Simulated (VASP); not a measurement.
Calculation: r2SCAN meta-GGA, VASP's PBE PAW potentials (set 64) (plane waves; VASP).

VASP ran on this input.

**INCAR**
```
SYSTEM = Cd atom
PREC = Normal
ENCUT = 520
EDIFF = 1E-6
NELM = 200
ALGO = All
LREAL = .FALSE.
LASPH = .TRUE.
ISMEAR = 0
SIGMA = 0.01
METAGGA = R2SCAN
LMIXTAU = .TRUE.
LMAXMIX = 4
ISPIN = 2
MAGMOM = 0
LORBIT = 10
LWAVE = .FALSE.
LCHARG = .FALSE.
ISYM = 0
NUPDOWN = 0
```

KPOINTS:
```
Regular mesh
0
G
  1 1 1
```

**POSCAR**
```
Cd atom
1.0
 12.0000000000   0.0000000000   0.0000000000
  0.0000000000  12.5000000000   0.0000000000
  0.0000000000   0.0000000000  13.0000000000
Cd
1
Cart
  0.0000000000   0.0000000000   0.0000000000
```

POTCAR, in this order: Cd (PBE.64 set). Program: vasp_gam. Read from the step before: WAVECAR.

Output of the run:

### OUTCAR
```
 ion  position               nearest neighbor table
   1  0.000  0.000  0.000-
 Subroutine IBZKPT returns following result:
 Found      1 irreducible k-points:

 Following reciprocal coordinates:
            Coordinates               Weight
  0.000000  0.000000  0.000000      1.000000
   k-points           NKPTS =      1   k-points in BZ     NKDIM =      1   number of bands    NBANDS=     10
   number of dos      NEDOS =    301   number of ions     NIONS =      1
   total plane-waves  NPLWV = 392000
   dimension x,y,z NGX =    70 NGY =   70 NGZ =   80
   dimension x,y,z NGXF=   140 NGYF=  140 NGZF=  160
   ions per type =               1
   PREC   = normal    normal or accurate (medium, high low for compatibility)
   ISTART =      1    job   : 0-new  1-cont  2-samecut
   ICHARG =      0    charge: 1-file 2-atom 10-const
   ISPIN  =      2    spin polarized calculation?
   LNONCOLLINEAR =      F non collinear calculations
   LSORBIT =      F    spin-orbit coupling
   INIWAV =      1    electr: 0-lowe 1-rand  2-diag
   ENCUT  =  520.0 eV  38.22 Ry    6.18 a.u.  22.31 23.24 24.17*2*pi/ulx,y,z
   NELM   =    200;   NELMIN=  2; NELMDL=  0     # of ELM steps
   EDIFF  = 0.1E-05   stopping-criterion for ELM
   LREAL  =      F    real-space projection
   NLSPLINE    = F    spline interpolate recip. space projectors
   LMAXMIX     =    4 max onsite mixed and CHGCAR
   VOSKOWN=      0    Vosko Wilk Nusair interpolation
   EDIFFG = 0.1E-04   stopping-criterion for IOM
   NSW    =      0    number of steps for IOM
   NBLOCK =      1;   KBLOCK =      1    inner block; outer block
   IBRION =     -1    ionic relax: 0-MD 1-quasi-New 2-CG
   NFREE  =      0    steps in history (QN), initial steepest desc. (CG)
   ISIF   =      2    stress and relaxation
   ISYM   =      0    0-nonsym 1-usesym 2-fastsym
   TEIN   =    0.0    initial temperature
   TEBEG  =    0.0;   TEEND  =   0.0 temperature during run
   SMASS  =  -3.00    Nose mass-parameter (am)
   PSTRESS=    0.0 pullay stress
   NELECT =      12.0000    total number of electrons
   EFERMI =   0.00;   METHOD = LEGACY
   ISMEAR =     0;   SIGMA  =   0.01  broadening in eV -4-tet -1-fermi 0-gaus
   IALGO  =     58    algorithm
   LDIAG  =      T    sub-space diagonalisation (order eigenvalues)
   IMIX   =      4    mixing-type and parameters
     AMIX     =   0.40;   BMIX     =  1.00
     AMIX_MAG =   1.60;   BMIX_MAG =  1.00
     AMIN     =   0.10
   METAGGA = R2SCAN    functional components
   VOSKOWN =     0    Vosko Wilk Nusair interpolation
   LHFCALC =     F    Hartree Fock is set to
   LHFONE  =     F    Hartree Fock one center treatment
   AEXX    =    0.0000 exact exchange contribution
   IVDW    =     0    specifies the selected vdW correction
   LEPSILON=     F    determine dielectric tensor
   LRPA    =     F    only Hartree local field effects (RPA)
  energy-cutoff  :      520.00
  volume of cell :     1950.00
      direct lattice vectors                 reciprocal lattice vectors
    12.000000000  0.000000000  0.000000000     0.083333333  0.000000000  0.000000000
     0.000000000 12.500000000  0.000000000     0.000000000  0.080000000  0.000000000
     0.000000000  0.000000000 13.000000000     0.000000000  0.000000000  0.076923077
 k-point     1 :   0.0000 0.0000 0.0000  plane waves:   26244
 maximum number of plane-waves:     26244
```

File OSZICAR:
```
       N       E                     dE             d eps       ncg     rms           ort
SDA:   1    -0.190321469163E+02   -0.19032E+02    0.00000E+00    10   0.422E-01   0.000E+00
CGA:   2    -0.190396997530E+02   -0.75528E-02   -0.75558E-02    10   0.813E-02   0.150E-04
CGA:   3    -0.190418706806E+02   -0.21709E-02   -0.21540E-02    10   0.131E-02   0.264E-03
CGA:   4    -0.190422776075E+02   -0.40693E-03   -0.40197E-03    10   0.236E-03   0.551E-04
CGA:   5    -0.190423709063E+02   -0.93299E-04   -0.94801E-04    10   0.638E-04  -0.941E-05
CGA:   6    -0.190423887440E+02   -0.17838E-04   -0.17331E-04    10   0.153E-04   0.715E-05
CGA:   7    -0.190423944768E+02   -0.57328E-05   -0.69280E-05    10   0.683E-05  -0.379E-05
CGA:   8    -0.190423958172E+02   -0.13404E-05   -0.13410E-05    10   0.169E-05   0.795E-06
SDA:   9    -0.190423959133E+02   -0.96024E-07   -0.25976E-06    10   0.649E-06   0.913E-06
   1 F= -.19042396E+02 E0= -.19042396E+02  d E =-.195081E-19  mag=    -0.0000
```

File OUTCAR:
```
------------------------ aborting loop because EDIFF is reached ----------------------------------------
  FORCE on cell =-STRESS in cart. coord.  units (eV):
  Direction    XX          YY          ZZ          XY          YZ          ZX
  --------------------------------------------------------------------------------------
  Total        0.0038597     -0.0029076      0.0002612     -0.0000202     -0.0001321     -0.0000461
  in kB        0.0031712     -0.0023889      0.0002146     -0.0000166     -0.0001085     -0.0000378
  external PRESSURE =       0.0003323 kB  Pullay stress =       0.0000000 kB
  volume of cell :     1950.00
      direct lattice vectors                 reciprocal lattice vectors
    12.000000000  0.000000000  0.000000000     0.083333333  0.000000000  0.000000000
     0.000000000 12.500000000  0.000000000     0.000000000  0.080000000  0.000000000
     0.000000000  0.000000000 13.000000000     0.000000000  0.000000000  0.076923077
 POSITION                                       TOTAL-FORCE (eV/Angst)
 -----------------------------------------------------------------------------------
      0.00000      0.00000      0.00000         0.000000      0.000000     -0.000000
 -----------------------------------------------------------------------------------
    total drift:                                0.000000      0.000000     -0.000000
  FREE ENERGIE OF THE ION-ELECTRON SYSTEM (eV)
  ---------------------------------------------------
  free  energy   TOTEN  =       -19.0423959133 eV

  energy  without entropy=      -19.0423959133  energy(sigma->0) =      -19.04239591

 total charge

# of ion       s       p       d       tot
------------------------------------------
    1        0.787   0.000   9.522  10.309

 magnetization (x)

# of ion       s       p       d       tot
------------------------------------------
    1       -0.000   0.000   0.000  -0.000
```
(Selected blocks of OUTCAR.)

The atom is in its closed-shell ground state (4d¹⁰5s², no moment).

The cell is a free atom in a box.
